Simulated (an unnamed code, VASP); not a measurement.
# Nb2SbN: VASP beside the unnamed code, part 2 of 2

One calculation is typed for both programs; each brings its own data sets and cutoff. How far apart do they land? The cell is invented: As first built, before any earlier steps moved the atoms (in the runner's words): it takes the HfN structure with some of its atoms replaced by other elements, volume scaled by an estimate. It may not be a known or stable phase. The cell is taken from a series of VASP runs on this material, whose earlier steps may have relaxed, scaled or displaced it; both programs get it as it stands.

VASP 6.6.1 and the unnamed code.

So far. Step 3 (unnamed code: single point, PBEsol): The run ends at a pressure of 0.19 GPa, with forces up to 0.077 eV/Å.

## (5) the unnamed code: single point, PBEsol, volume scaled by 0.94

Level of this step: the unnamed code beside VASP: Kohn-Sham DFT, plane waves, PBEsol (unnamed code).

With cell and atoms fixed, the geometry can't cause a difference; cores, projectors, grids and the points listed under the comparison can. The cell compared in this pair holds 57.84 Å³, against 61.54 Å³ for the pair before.

The cell is a member of a volume series, scaled by 0.94 from a relaxed one, so a pressure remains.

The input, input.yaml:

```yaml
crystal:
  lattice:
    - [1.6017201845, 0.9247535787, 6.5087399268]
    - [-1.6017201845, 0.9247535787, 6.5087399268]
    - [0.0, -1.8495071671, 6.5087399268]
  atoms:
    - { symbol: Sb, position: [0.5, 0.5, 0.5] }
    - { symbol: Nb, position: [0.7199057597, 0.7199057597, 0.7199057597] }
    - { symbol: Nb, position: [0.2800942403, 0.2800942403, 0.2800942403] }
    - { symbol: "N", position: [0.0, 0.0, 0.0] }
hamiltonian:
  xc: pbesol
  pseudopotentials: { kind: paw }
kpoints:
  mp_grid: { grid: [7, 7, 7] }
scf:
  occupations: { method: gaussian, width: 0.05 }
  n_extra_bands: 5
output:
  forces: true
  stress: true
  eigenvalues: true
  write_density: true
  write_potential: true
  elf: true
  volumetric_format: npy
```

On the command line:

```bash
$ dft run input.yaml --threads 2 --pin off --max-ram 4608MiB --backend cpu --events-out ev --progress --plain --runs-dir out
```

Numbers of over 12 decimals in the logs are rounded to 6 here.

The program printed:

```text
[...]
Crystal: 4 atoms, lattice volume = 57.844 Å³
Basis set: ecut = 420 eV, 1167 PW (Γ), FFT grids on a1−a2, a2, −a2+a3, exchange–correlation on 48×96×48 points (8 copies of the dense FFT grid, shifted against one another)
Bands: 28, of which v1, the nominal top of the filled ones, is band 23 counted from 1 (22 counted from 0)
Symmetry: 12 space group operations
[...]
k-point 0: bands = [... 19 lower, 17.3498, 17.3498, 18.3794, 19.6135, 19.6135, 20.0254, 20.8031, 21.0994, ... 1 higher]
  k-point 1: bands = [... 19 lower, 16.6337, 17.5401, 18.1607, 18.5427, 19.5547, 20.4515, 21.2337, 21.2338, ... 1 higher]
  k-point 2: bands = [... 19 lower, 15.6120, 16.1747, 18.0022, 18.2031, 20.2690, 20.3872, 20.4785, 21.2105, ... 1 higher]
  k-point 43: bands = [... 19 lower, 16.5770, 17.6466, 17.8659, 18.6699, 19.0716, 20.6619, 21.3446, 21.8194, ... 1 higher]
[key lines of the parts left out:]
SCF converged after 7 iterations
Free energy (F): -15780.012609 eV
Fermi energy:    19.083168 eV
P = ⅓ Tr σ = 15.1263 GPa (151.263 kbar)
```

The job ended after 3 s (2 threads of Intel Xeon Platinum 8259CL at 2.50GHz (Skylake/Cascade Lake), shared host; peak memory 0.46 GiB; 5.6 s of CPU time).

The run ends at a pressure of 15.13 GPa, with forces up to 0.75 eV/Å.

## (6) VASP: single point, PBEsol, volume scaled by 0.94

The same cell, functional, mesh and smearing now go to VASP, with its own data sets and cutoff.

The input, INCAR:

```
SYSTEM = Nb2SbN
PREC = Accurate
ENCUT = 520
EDIFF = 1E-06
NELM = 100
ISMEAR = 0
SIGMA = 0.05
LREAL = .FALSE.
ALGO = Normal
GGA = PS
NBANDS = 24
LORBIT = 11
LWAVE = .FALSE.
LCHARG = .FALSE.
KPAR = 2
ISIF = 2
```

The input, POSCAR:

```
Nb2SbN
1.0
    1.6017201845      0.9247535787      6.5087399268
   -1.6017201845      0.9247535787      6.5087399268
    0.0000000000     -1.8495071671      6.5087399268
Sb Nb N
1 2 1
Direct
    0.5000000000      0.5000000000      0.5000000000
    0.7199057597      0.7199057597      0.7199057597
    0.2800942403      0.2800942403      0.2800942403
    0.0000000000      0.0000000000      0.0000000000
```

The input, KPOINTS:

```
Automatic mesh
0
Gamma
7 7 7
0 0 0
```

The projector-augmented-wave data sets are Sb, Nb_sv and N (PBE family, release 64).

On the command line:

```bash
$ mpirun -np 2 vasp_std
```

The program printed:

```text
[banner, memory and clock lines left out]
running    2 mpi-ranks, on    1 nodes
[...]
[... a notice as in an earlier step ...]

 LDA part: xc-table for (Slater+PW92), standard interpolation
 POSCAR, INCAR and KPOINTS ok, starting setup
[...]
entering main loop
       N       E                     dE             d eps       ncg     rms          rms(c)
DAV:   1     0.391149729783E+03    0.39115E+03   -0.19001E+04  2112   0.151E+03
DAV:   2    -0.756629926138E+01   -0.39872E+03   -0.38824E+03  2656   0.557E+02
DAV:   3    -0.388591962624E+02   -0.31293E+02   -0.30685E+02  3648   0.123E+02
DAV:   4    -0.411983549094E+02   -0.23392E+01   -0.23311E+01  3304   0.297E+01
[...]
DAV:  12    -0.376364518268E+02    0.11748E-04   -0.11882E-04  2992   0.113E-01    0.158E-02
DAV:  13    -0.376364543453E+02   -0.25185E-05   -0.11209E-05  3128   0.264E-02    0.365E-03
DAV:  14    -0.376364541600E+02    0.18538E-06   -0.49876E-07  1888   0.819E-03
   1 F= -.37636454E+02 E0= -.37635031E+02  d E =-.284568E-02
```

Parts of OUTCAR (step 6):

```text
  Total        5.3177442      5.3177442      5.5458307      0.0000000     -0.0000000      0.0000000
  in kB      147.2913305    147.2913312    153.6088896      0.0000000     -0.0000001      0.0000000
  external PRESSURE =     149.3971838 kB  Pullay stress =       0.0000000 kB

 POSITION                                       TOTAL-FORCE (eV/Angst)
 -----------------------------------------------------------------------------------
      0.00000     -0.00000      9.76311        -0.000000     -0.000000     -0.000000
      0.00000     -0.00000     14.05704         0.000000     -0.000000      0.732674
      0.00000     -0.00000      5.46918         0.000000      0.000000     -0.732674
      0.00000      0.00000      0.00000         0.000000      0.000000      0.000000
 -----------------------------------------------------------------------------------
    total drift:                                0.000000      0.000000     -0.000000

  FREE ENERGIE OF THE ION-ELECTRON SYSTEM (eV)
  ---------------------------------------------------
  free  energy   TOTEN  =       -37.6364541600 eV

  energy  without entropy=      -37.6336084767  energy(sigma->0) =      -37.63503132

[... 3 further parts left out ...]
[key lines of the parts left out:]
E-fermi :  13.1719
```

The run ends at a pressure of 14.94 GPa, with forces up to 0.73 eV/Å.

## (7) Differences

Compared:

```
                                        quantity  unnamed  VASP  difference
                                  pressure (GPa)   15.13  14.94       +0.19
pressure without the unnamed code's Pulay correction (GPa)   14.94  14.94        0.00
```

Forces (eV/Å; atoms numbered as in POSCAR):

```
atom       unnamed x, y, z          VASP x, y, z
 Sb1   0.000, 0.000, 0.000   0.000, 0.000, 0.000
 Nb2   0.000, 0.000, 0.752   0.000, 0.000, 0.733
 Nb3  0.000, 0.000, -0.752  0.000, 0.000, -0.733
  N4   0.000, 0.000, 0.000   0.000, 0.000, 0.000
```

The forces differ by 7.8 meV/Å r.m.s., which is 2.6 % of the r.m.s. force of 0.30 eV/Å (both taken over all components). The unnamed code's pressure holds a Pulay correction of 0.19 GPa; VASP's holds none.

## (8) Results

| Item | Value |
| --- | --- |
| r.m.s. force difference (single point, PBEsol) | 8.1 meV/Å |
| r.m.s. force difference (single point, PBEsol, volume scaled by 0.94) | 2.6 % of the r.m.s. force |

**Reading.** The r.m.s. force difference is 2.6 % of the r.m.s. force (single point, PBEsol, volume scaled by 0.94), within the 3 % picked in this series as the mark of a large difference. How closely two codes agree says nothing of how well the functional describes the real material.

[Lines on the potential files, build, host, timing and source positions are cut from VASP's logs without a mark.]

[Logs are printed without paths, hosts, clocks, repeated set-up lines and the standing remarks that a program may print on its own settings, such as how far it seeks lower states.]

[Hosts, paths, dates, database ids (printed as entryN), source tags and the programs' standing remarks are cut or masked in the printed files.]
